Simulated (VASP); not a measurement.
Consider the following.

```
As
1.0
    3.53429    -1.89447    -0.05383
    3.53429     1.89447    -0.05383
    2.56656     0.00000     3.08155
As
2
Direct
  0.23050   0.23050   0.23050
  0.76950   0.76950   0.76950
```

Computed with PBEsol GGA, VASP's PBE PAW potentials (set 64) (plane waves; VASP 6.6.1). Run with 500 eV cut-off, 12×12×12 Γ-centred mesh, first-order Methfessel-Paxton smearing of 0.10 eV, potentials As.

Energy and stress use the plane-wave basis of the starting cell.

### Question
The ions, cell shape and volume at an external pressure of 5.0 GPa are relaxed. Predict the relaxed structure.

### Answer

```
As
1.0
    3.38453    -1.86799    -0.08405
    3.38453     1.86799    -0.08405
    2.43033     0.00000     3.00750
As
2
Direct
  0.23394   0.23394   0.23394
  0.76606   0.76606   0.76606
```
Space group R-3m (166), at a tolerance of 0.03 Å.

### Question
How do energy and volume change from the first to the last step?

### Answer
The energy (σ→0) changes by +21.3 meV/atom and the volume by -7.2 %, in 11 ionic steps.

```tsv
step	E(σ→0) (eV)	max force (eV/Å)	pressure (GPa)	volume (Å³)
1	-10.2181	0.001	0.00	41.79
2	-10.1123	0.622	9.67	37.97
3	-10.1856	0.334	4.99	39.59
4	-10.1837	0.159	5.02	39.25
5	-10.1721	0.069	5.19	38.75
6	-10.1738	0.046	5.16	38.80
7	-10.1774	0.032	4.85	38.86
8	-10.1779	0.027	4.78	38.87
9	-10.1780	0.027	4.77	38.87
10	-10.1722	0.026	5.31	38.69
11	-10.1755	0.004	5.02	38.79
```

The compound is As in the a7 structure. This run relaxes it under an external pressure of 5 GPa. Symmetry was kept, so distortions that lower it aren't found.
